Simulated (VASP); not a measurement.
Computed with RPBE GGA, VASP's PBE PAW potentials (set 64) (plane waves; VASP).

The input files of a VASP run:

File KPOINTS:
```
Automatic
0
Gamma
 11 11 11
```

**INCAR**
```
! general
SYSTEM  = InSb
PREC    = Accurate
ENCUT   = 520
LREAL   = .FALSE.
LASPH   = .TRUE.

! electronic loop
EDIFF   = 1E-7   ! SCF stop (eV)
NELM    = 100
ALGO    = Normal
LMAXMIX = 4   ! l cut-off of mixed one-centre charges

! smearing
ISMEAR  = -5   ! tetrahedra, Bloechl

! functional
GGA     = RP   ! RPBE

! ions
ISIF    = 2   ! forces and stress, cell fixed

! output
LWAVE   = .FALSE.
LCHARG  = .TRUE.
LORBIT  = 11   ! lm-projected
NEDOS   = 601
```

### POSCAR
```
InSb
1
    0.0000000000     3.3589572877     3.3589572877
    3.3589572877     0.0000000000     3.3589572877
    3.3589572877     3.3589572877     0.0000000000
In Sb
1 1
Direct
  0.0000000000   0.0000000000   0.0000000000
  0.2500000000   0.2500000000   0.2500000000
```

POTCAR, in this order: In_d Sb (PBE.64 set). Program: vasp_std.

Output

File OSZICAR:
```
       N       E                     dE             d eps       ncg     rms          rms(c)
DAV:   1     0.111118096305E+03    0.11112E+03   -0.79767E+03  1456   0.134E+03
DAV:   2     0.127159270261E+01   -0.10985E+03   -0.10778E+03  1521   0.300E+02
DAV:   3    -0.614345807486E+01   -0.74151E+01   -0.73715E+01  1906   0.864E+01
DAV:   4    -0.634667286736E+01   -0.20321E+00   -0.20312E+00  1704   0.170E+01
DAV:   5    -0.635596028060E+01   -0.92874E-02   -0.92872E-02  2109   0.303E+00    0.352E+00
DAV:   6    -0.629076902707E+01    0.65191E-01   -0.15964E-01  1932   0.604E+00    0.209E+00
DAV:   7    -0.629340825769E+01   -0.26392E-02   -0.67739E-02  1811   0.250E+00    0.627E-01
DAV:   8    -0.629809920047E+01   -0.46909E-02   -0.96055E-03  1576   0.116E+00    0.173E-01
DAV:   9    -0.629935230982E+01   -0.12531E-02   -0.14626E-03  1756   0.327E-01    0.614E-02
DAV:  10    -0.629972560843E+01   -0.37330E-03   -0.34673E-04  1576   0.130E-01    0.223E-02
DAV:  11    -0.629989127158E+01   -0.16566E-03   -0.38940E-04  1601   0.123E-01    0.150E-02
DAV:  12    -0.629989422439E+01   -0.29528E-05   -0.42780E-06  1752   0.169E-02    0.586E-03
DAV:  13    -0.629989869387E+01   -0.44695E-05   -0.14210E-05  1541   0.241E-02    0.316E-03
DAV:  14    -0.629989863492E+01    0.58945E-07   -0.15293E-07  1655   0.293E-03
   1 F= -.62998986E+01 E0= -.62998986E+01  d E =0.000000E+00
```

OUTCAR:
```
------------------------ aborting loop because EDIFF is reached ----------------------------------------
  FORCE on cell =-STRESS in cart. coord.  units (eV):
  Direction    XX          YY          ZZ          XY          YZ          ZX
  --------------------------------------------------------------------------------------
  Total       -0.0160467     -0.0160467     -0.0160467      0.0000000     -0.0000000      0.0000000
  in kB       -0.3391986     -0.3391986     -0.3391986      0.0000000     -0.0000000      0.0000000
  external PRESSURE =      -0.3391986 kB  Pullay stress =       0.0000000 kB
  volume of cell :       75.80
      direct lattice vectors                 reciprocal lattice vectors
     0.000000000  3.358957288  3.358957288    -0.148855718  0.148855718  0.148855718
     3.358957288  0.000000000  3.358957288     0.148855718 -0.148855718  0.148855718
     3.358957288  3.358957288  0.000000000     0.148855718  0.148855718 -0.148855718
  FREE ENERGIE OF THE ION-ELECTRON SYSTEM (eV)
  ---------------------------------------------------
  free  energy   TOTEN  =        -6.2998986349 eV

  energy  without entropy=       -6.2998986349  energy(sigma->0) =       -6.29989863

 total charge

# of ion       s       p       d       tot
------------------------------------------
    1        0.873   0.618   9.857  11.348
    2        1.139   1.282   0.016   2.437
--------------------------------------------------
tot          2.012   1.899   9.872  13.784
```
(Selected blocks of OUTCAR.)

**OUTCAR**
```
 val. band max:        4.1408635671   @ k =   0.0000   0.0000   0.0000

 cond. band min:       4.1408639453   @ k =   0.0000   0.0000   0.0000


 Fermi energy:         4.1412669601

 k-point     1 :       0.0000    0.0000    0.0000
  band No.  band energies     occupation
      1     -10.3003      2.00000
      2     -10.3003      2.00000
      3     -10.3003      2.00000
      4     -10.2431      2.00000
      5     -10.2431      2.00000
      6      -5.9017      2.00000
      7       3.4475      2.00000
      8       4.1409      2.00000
      9       4.1409      2.00000
     10       4.1409      0.00000
     11       7.1377      0.00000
     12       7.1377      0.00000
     13       7.1377      0.00000

 k-point     2 :       0.0909    0.0000    0.0000
  band No.  band energies     occupation
      1     -10.3025      2.00000
      2     -10.2991      2.00000
      3     -10.2991      2.00000
      4     -10.2431      2.00000
      5     -10.2431      2.00000
      6      -5.8381      2.00000
      7       2.6373      2.00000
      8       4.0458      2.00000
      9       4.0458      2.00000
     10       4.6649     -0.00000
     11       7.2715      0.00000
     12       7.2767      0.00000
     13       7.2767      0.00000

 k-point     3 :       0.1818    0.0000    0.0000
  band No.  band energies     occupation
      1     -10.3087      2.00000
      2     -10.2962      2.00000
      3     -10.2961      2.00000
      4     -10.2432      2.00000
      5     -10.2432      2.00000
      6      -5.6543      2.00000
      7       1.5170      2.00000
      8       3.8258      2.00000
      9       3.8258      2.00000
     10       4.9113      0.00000
     11       7.5850      0.00000
     12       7.5850      0.00000
     13       7.8799      0.00000

 k-point     4 :       0.2727    0.0000    0.0000
  band No.  band energies     occupation
      1     -10.3167      2.00000
      2     -10.2926      2.00000
      3     -10.2926      2.00000
...
```

For a metal the tetrahedron method with Blöchl corrections gives inexact stress and forces. Unless said otherwise, spin-orbit coupling is left out, though it shifts the bands of the heavy elements here.

The compound is InSb in the zinc blende structure. It was relaxed first, which changed the volume by +11 %.
